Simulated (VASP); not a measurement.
Computed with rev-vdW-DF2, VASP's PBE PAW potentials (set 64) (plane waves; VASP).

The input files of a VASP run:

### KPOINTS
```
Automatic mesh
0
Gamma
  7 7 7
```

### INCAR
```
SYSTEM = AlSb
PREC = Accurate
ENCUT = 520
EDIFF = 1E-7
NELM = 100
ALGO = Normal
LREAL = .FALSE.
LASPH = .TRUE.
ISMEAR = 0
SIGMA = 0.05
GGA = MK
PARAM1 = 0.1234568
PARAM2 = 0.7114
ZAB_VDW = -1.8867
LUSE_VDW = .TRUE.
AGGAC = 0.0
LMAXMIX = 4
LWAVE = .FALSE.
LCHARG = .FALSE.
ISIF = 2
```

### POSCAR
```
AlSb
1
    0.0000000000     3.0709996312     3.0709996312
    3.0709996312     0.0000000000     3.0709996312
    3.0709996312     3.0709996312     0.0000000000
Al Sb
1 1
Direct
  0.0000000000   0.0000000000   0.0000000000
  0.2500000000   0.2500000000   0.2500000000
```

POTCAR, in this order: Al Sb (PBE.64 set). Program: vasp_std.

Q: Estimate the energy per atom (σ→0), pressure.

A: 
```json
{
 "energy per atom (σ→0)": "-2.706 eV/atom",
 "pressure": "1.68 GPa"
}
```

File OSZICAR:
```
...
DAV:   8    -0.541104445885E+01   -0.23441E-03   -0.70037E-03   352   0.504E-01    0.110E-01
DAV:   9    -0.541117747419E+01   -0.13302E-03   -0.44560E-04   392   0.159E-01    0.317E-02
DAV:  10    -0.541117777008E+01   -0.29589E-06   -0.15848E-05   440   0.236E-02    0.151E-02
DAV:  11    -0.541118576453E+01   -0.79945E-05   -0.10464E-05   328   0.260E-02    0.226E-03
DAV:  12    -0.541118588366E+01   -0.11913E-06   -0.15308E-07   480   0.311E-03    0.116E-03
DAV:  13    -0.541118599911E+01   -0.11545E-06   -0.30754E-08   256   0.147E-03    0.551E-04
DAV:  14    -0.541118599828E+01    0.83730E-09   -0.32935E-09   160   0.351E-04
   1 F= -.54111860E+01 E0= -.54111860E+01  d E =-.128739E-12
```

The compound is AlSb in the zinc blende structure. This cell is one point of a volume scan, at 0.97 of the reference volume.
